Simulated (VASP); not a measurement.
# Li16B (a cell with a defect) in VASP: further runs

One crystal, Li16B (a cell with a defect), is run at these levels: PBE; tasks: single point, molecular dynamics.

Program: VASP 6.6.1. These are calculated values, not measurements. Logs are shortened: lines on timing, memory, paths and dates and some standing lists are left out, and cuts for length are marked.

### Step 1. The structure

The cell holds a defect, 17 atoms: a = 6.980 Å, b = 6.980 Å, c = 6.980 Å, α = 90.00°, β = 90.00°, γ = 90.00°.

The cell was built by a generator and needn't be a form met in nature.

### Step 2. Single point, PBE

INCAR reads:

```
SYSTEM = Li16B
ALGO = Fast
EDIFF = 1E-6
ENCUT = 520
GGA = PE
ISIF = 2
ISMEAR = -1
LASPH = .True.
LCHARG = .True.
LELF = .True.
LREAL = Auto
LVHAR = .True.
LWAVE = .False.
NBANDS = 40
NELM = 100
PREC = Accurate
SIGMA = 0.15
```

KPOINTS reads:

```
k-points
0
Gamma
  2 2 2
  0 0 0
```

POSCAR reads:

```
Li16B
1.0
    6.9800000000      0.0000000000      0.0000000000
    0.0000000000      6.9800000000      0.0000000000
    0.0000000000      0.0000000000      6.9800000000
Li B
16 1
Direct
   -0.1069340974     -0.2224355301      0.3329942693
    0.4610028653      0.1537535817     -0.0485959885
   -0.0474928367      0.5461891117      0.0667765043
    0.1659742120     -0.1455014327      0.6457020057
    0.2978223496      0.1822206304      0.2132951289
    0.2993123209      0.5475787966      0.0626217765
    0.7383810888      0.0624641834      0.6117191977
    0.7780372493      0.0302435530      0.2232091691
   -0.4585816619      0.4760171920      0.3288108883
    0.1523209169      0.8745558739      0.2205157593
    0.3682664756      0.4439684814      0.6676361032
    0.9557593123      0.3077650430      0.2933381089
    0.6032664756      0.7901575931     -0.0458882521
    0.7875931232      0.3521776504      0.8393696275
   -0.0175071633      1.0381948424      0.8906303725
    1.0072492837      0.5447277937      0.7058739255
    0.1338681948      0.2600143266     -0.0095272206
```

Potentials or basis: VASP PAW PBE potentials, release 64 (Li_sv, B).

Run with:

```bash
$ cat potpaw_PBE.64/Li_sv/POTCAR potpaw_PBE.64/B/POTCAR > POTCAR
$ mpirun -np 1 vasp_std > vasp.out
```

OUTCAR:

```text
SYSTEM = Li16B
   EDIFF = 1E-6
   ENCUT = 520
   GGA = PE
   ISIF = 2
   ISMEAR = -1
   LASPH = .True.
   LREAL = Auto
   NELM = 100
   PREC = Accurate

 ion  position               nearest neighbor table
   1  0.893  0.778  0.333-   8 2.08  10 2.09   3 2.50
   2  0.461  0.154  0.951-   5 2.16
   3  0.953  0.546  0.067-  12 2.30  14 2.38   6 2.42   1 2.50  16 2.55
   4  0.166  0.854  0.646-  16 2.47  15 2.49
   5  0.298  0.182  0.213-  17 2.01   2 2.16  10 2.38  12 2.60
   6  0.299  0.548  0.063-  17 2.37   3 2.42   9 2.56
   7  0.738  0.062  0.612-  15 2.59  14 2.59
   8  0.778  0.030  0.223-   1 2.08  12 2.35
   9  0.541  0.476  0.329-   6 2.56
  10  0.152  0.875  0.221-   1 2.09   5 2.38
  11  0.368  0.444  0.668-
  12  0.956  0.308  0.293-   3 2.30   8 2.35   5 2.60
  13  0.603  0.790  0.954-
  14  0.788  0.352  0.839-  16 2.24   3 2.38   7 2.59
  15  0.982  0.038  0.891-  17 2.00   4 2.49   7 2.59
  16  0.007  0.545  0.706-  14 2.24   4 2.47   3 2.55
  17  0.134  0.260  0.990-  15 2.00   5 2.01   6 2.37

  LATTYP: Found a simple cubic cell.
 ALAT       =     6.9800000000

  Lattice vectors:

 A1 = (   6.9800000000,   0.0000000000,   0.0000000000)
 A2 = (   0.0000000000,   6.9800000000,   0.0000000000)
 A3 = (   0.0000000000,   0.0000000000,   6.9800000000)

Analysis of symmetry for initial positions (statically):
=====================================================================
 Subroutine PRICEL returns:
 Original cell was already a primitive cell.

 Routine SETGRP: Setting up the symmetry group for a
 simple cubic supercell.

 Subroutine GETGRP returns: Found  1 space group operations
 (whereof  1 operations were pure point group operations)
 out of a pool of 48 trial point group operations.

The static configuration has the point symmetry C_1 .

Analysis of symmetry for dynamics (positions and initial velocities):
=====================================================================
 Subroutine PRICEL returns:
 Original cell was already a primitive cell.

 Routine SETGRP: Setting up the symmetry group for a
 simple cubic supercell.

 Subroutine GETGRP returns: Found  1 space group operations
 (whereof  1 operations were pure point group operations)
 out of a pool of 48 trial point group operations.

The dynamic configuration has the point symmetry C_1 .

 Subroutine INISYM returns: Found  1 space group operations
 (whereof  1 operations are pure point group operations),
 and found     1 'primitive' translations

----------------------------------------------------------------------------------------

                                     Primitive cell

  volume of cell :     340.0684

  direct lattice vectors                    reciprocal lattice vectors
     6.980000000  0.000000000  0.000000000     0.143266476  0.000000000  0.000000000
     0.000000000  6.980000000  0.000000000     0.000000000  0.143266476  0.000000000
     0.000000000  0.000000000  6.980000000     0.000000000  0.000000000  0.143266476

  length of vectors
     6.980000000  6.980000000  6.980000000     0.143266476  0.143266476  0.143266476

  position of ions in fractional coordinates (direct lattice)
     0.893065903  0.777564470  0.332994269
     0.461002865  0.153753582  0.951404012
     0.952507163  0.546189112  0.066776504
     0.165974212  0.854498567  0.645702006
     0.297822350  0.182220630  0.213295129
     0.299312321  0.547578797  0.062621777
[... 9 lines left out ...]
     0.007249284  0.544727794  0.705873926
     0.133868195  0.260014327  0.990472779

  ion indices of the primitive-cell ions
   primitive index   ion index
                 1           1
                 2           2
                 3           3
                 4           4
                 5           5
                 6           6
[... 9 lines left out ...]
                16          16
                17          17

----------------------------------------------------------------------------------------

 KPOINTS: k-points

Automatic generation of k-mesh.
 Grid dimensions read from file:
 generate k-points for:    2    2    2

 Generating k-lattice:

  Cartesian coordinates                     Fractional coordinates (reciprocal lattice)
     0.071633238  0.000000000  0.000000000     0.500000000  0.000000000  0.000000000
     0.000000000  0.071633238  0.000000000     0.000000000  0.500000000  0.000000000
     0.000000000  0.000000000  0.071633238     0.000000000  0.000000000  0.500000000

  Length of vectors
     0.071633238  0.071633238  0.071633238

  Shift w.r.t. Gamma in fractional coordinates (k-lattice)
     0.000000000  0.000000000  0.000000000

 Subroutine IBZKPT returns following result:
 ===========================================

 Found      8 irreducible k-points:

 Following reciprocal coordinates:
            Coordinates               Weight
  0.000000  0.000000  0.000000      1.000000
  0.500000  0.000000  0.000000      1.000000
  0.000000  0.500000  0.000000      1.000000
  0.000000  0.000000  0.500000      1.000000
  0.500000  0.500000  0.000000      1.000000
  0.000000  0.500000  0.500000      1.000000
  0.500000  0.000000  0.500000      1.000000
  0.500000  0.500000  0.500000      1.000000
   k-points           NKPTS =      8   k-points in BZ     NKDIM =      8   number of bands    NBANDS=     40
   number of dos      NEDOS =    301   number of ions     NIONS =     17
   total plane-waves  NPLWV = 157464
   dimension x,y,z NGX =    54 NGY =   54 NGZ =   54
   dimension x,y,z NGXF=   108 NGYF=  108 NGZF=  108
   ions per type =              16   1
   NGX,Y,Z   is equivalent  to a cutoff of  12.86, 12.86, 12.86 a.u.
   NGXF,Y,Z  is equivalent  to a cutoff of  25.72, 25.72, 25.72 a.u.
 SYSTEM =  Li16B
   PREC   = accura    normal or accurate (medium, high low for compatibility)
   ISTART =      0    job   : 0-new  1-cont  2-samecut
   ICHARG =      2    charge: 1-file 2-atom 10-const
   ISPIN  =      1    spin polarized calculation?
   LNONCOLLINEAR =      F non collinear calculations
   LSORBIT =      F    spin-orbit coupling
   LASPH  =      T    aspherical Exc in radial PAW
   ENCUT  =  520.0 eV  38.22 Ry    6.18 a.u.  12.98 12.98 12.98*2*pi/ulx,y,z
   NELM   =    100;   NELMIN=  2; NELMDL= -5     # of ELM steps
   EDIFF  = 0.1E-05   stopping-criterion for ELM
   LREAL  =      T    real-space projection
   EDIFFG = 0.1E-04   stopping-criterion for IOM
   NSW    =      0    number of steps for IOM
   IBRION =     -1    ionic relax: 0-MD 1-quasi-New 2-CG
   NFREE  =      0    steps in history (QN), initial steepest desc. (CG)
   ISIF   =      2    stress and relaxation
   ISYM   =      2    0-nonsym 1-usesym 2-fastsym
   POTIM  = 0.5000    time-step for ionic-motion
   TEBEG  =    0.0;   TEEND  =   0.0 temperature during run
   PSTRESS=    0.0 pullay stress
   NELECT =      51.0000    total number of electrons
   NUPDOWN=      -1.0000    fix difference up-down
   EMIN   =  10.00;   EMAX   =-10.00  energy-range for DOS
   EFERMI =   0.00;   METHOD = LEGACY
   ISMEAR =    -1;   SIGMA  =   0.15  broadening in eV -4-tet -1-fermi 0-gaus
   EFERMI_NEDOS =   21; number of points for ismear=-14 and -15
   IALGO  =     68    algorithm
   IMIX   =      4    mixing-type and parameters
     AMIX     =   0.40;   BMIX     =  1.00
     AMIX_MAG =   1.60;   BMIX_MAG =  1.00
  volume/ion in A,a.u.               =      20.00       134.99
  Fermi-wavevector in a.u.,A,eV,Ry     =   0.869780  1.643646 10.293044  0.756517
  Thomas-Fermi vector in A             =   1.988651
   LORBIT       =      0    0 simple, 1 ext, 2 COOP (PROOUT), +10 PAW based schemes
   GGA     = PE    functional components
   LHFCALC =     F    Hartree Fock is set to
   AEXX    =    0.0000 exact exchange contribution
   IVDW    =     0    specifies the selected vdW correction
   LEPSILON=     F    determine dielectric tensor
   LRPA    =     F    only Hartree local field effects (RPA)
 non-spin polarized calculation
 RMM-DIIS sequential band-by-band and
  energy-cutoff  :      520.00
  volume of cell :      340.07
 maximum number of plane-waves:      9124
 NGX is ok and might be reduce to    54
   NGX = 25   NGY = 25   NGZ = 25

 number of electron      50.9999990 magnetization

 Free energy of the ion-electron system (eV)
  ---------------------------------------------------
  ext. energy  EPLUGINS =         0.00000000
  ---------------------------------------------------
  free energy    TOTEN  =       -31.07392287 eV

  energy without entropy =      -30.58369372  energy(sigma->0) =      -30.82880829

 E-fermi :   0.5801     XC(G=0):  -7.0001

 val. band max:        0.5339757184   @ k =   0.5000   0.5000   0.0000
 cond. band min:       0.6331751814   @ k =   0.5000   0.5000   0.5000
 fundamental gap:      0.0991994630
 Fermi energy:         0.5800759974

 k-point     1 :       0.0000    0.0000    0.0000
  band No.  band energies     occupation
      1     -46.6254      2.00000
      2     -46.5959      2.00000
      3     -46.5825      2.00000
      4     -46.5119      2.00000
      5     -46.4844      2.00000
      6     -46.4097      2.00000
[... 29 lines left out ...]
     36       3.5578      0.00000
     37       3.8111      0.00000

 k-point     2 :       0.5000    0.0000    0.0000
  band No.  band energies     occupation
      1     -46.6254      2.00000
      2     -46.5959      2.00000
      3     -46.5825      2.00000
      4     -46.5119      2.00000
      5     -46.4844      2.00000
      6     -46.4097      2.00000
[... 29 lines left out ...]
     36       3.1754      0.00000
     37       3.7288      0.00000
[... 198 lines left out ...]
     36       3.5034      0.00000
     37       3.8734      0.00000

 k-point     8 :       0.5000    0.5000    0.5000
  band No.  band energies     occupation
      1     -46.6254      2.00000
      2     -46.5958      2.00000
      3     -46.5826      2.00000
      4     -46.5119      2.00000
      5     -46.4844      2.00000
      6     -46.4097      2.00000
[... 29 lines left out ...]
     36       3.4345      0.00000
     37       3.5668      0.00000
 [bands above 37 left out]

------------------------ aborting loop because EDIFF is reached ----------------------------------------

  FORCE on cell =-STRESS in cart. coord.  units (eV):
  Direction    XX          YY          ZZ          XY          YZ          ZX
  --------------------------------------------------------------------------------------
  -------------------------------------------------------------------------------------
  Total        1.9215216      4.0058491      3.2040061      3.0460319      1.5838725     -1.1989875
  in kB        9.0529387     18.8729113     15.0951573     14.3508876      7.4621594     -5.6488362
  external PRESSURE =      14.3403358 kB  Pullay stress =       0.0000000 kB

 VOLUME and BASIS-vectors are now :
 -----------------------------------------------------------------------------
  energy-cutoff  :      520.00
  volume of cell :      340.07
      direct lattice vectors                 reciprocal lattice vectors
     6.980000000  0.000000000  0.000000000     0.143266476  0.000000000  0.000000000
     0.000000000  6.980000000  0.000000000     0.000000000  0.143266476  0.000000000
     0.000000000  0.000000000  6.980000000     0.000000000  0.000000000  0.143266476

 POSITION                                       TOTAL-FORCE (eV/Angst)
 -----------------------------------------------------------------------------------
      6.23360      5.42740      2.32430        -0.829037     -1.458049      1.367942
      3.21780      1.07320      6.64080        -0.107183      0.046272     -0.739653
      6.64850      3.81240      0.46610        -0.133358      0.290717     -0.175672
      1.15850      5.96440      4.50700         0.643451      0.519718     -0.203450
      2.07880      1.27190      1.48880         0.338530     -0.090856      1.506319
      2.08920      3.82210      0.43710         0.030919     -0.169671     -0.343518
[... 9 lines left out ...]
      0.05060      3.80220      4.92700         0.115788     -0.068333     -0.542262
      0.93440      1.81490      6.91350        -0.142948      1.682807     -0.438204
 -----------------------------------------------------------------------------------
    total drift:                               -0.005305     -0.000156      0.005697

  FREE ENERGIE OF THE ION-ELECTRON SYSTEM (eV)
  ---------------------------------------------------
  free  energy   TOTEN  =       -31.0739228677 eV

  energy  without entropy=      -30.5836937172  energy(sigma->0) =      -30.82880829
```

It took 5.1 min on 1 thread of AMD EPYC 9R45 (Zen 5), shared host; peak memory 0.4 GiB.

Results:

* Free energy: -31.0739 eV
* Largest force: 2.164 eV/Å
* Band gap on the k mesh: none (metal or under the smearing width)

Forces in eV/Å, atoms in the order of the input:
```
Li  -0.829 -1.458  1.368
Li  -0.107  0.046 -0.740
Li  -0.133  0.291 -0.176
Li   0.643  0.520 -0.203
Li   0.339 -0.091  1.506
Li   0.031 -0.170 -0.344
Li  -0.345 -0.208 -0.348
Li  -0.913  0.870 -0.848
Li   0.603  0.181  0.020
Li   1.103  0.244 -0.556
Li  -0.022 -0.353  0.308
Li   0.360  0.039  0.590
Li   0.256 -0.285 -0.198
Li  -0.642 -0.413  0.400
Li  -0.317 -0.827  0.201
Li   0.116 -0.068 -0.542
B   -0.143  1.683 -0.438
```

Caveat: the k mesh is coarse (spacing up to 0.45 Å⁻¹), so the values aren't converged; the cutoff is under 1.25 times the usual one of these potentials, so pressure, stress and relaxed cells hold a basis-set (Pulay) error.

(Part 1 of 3 ends here.)
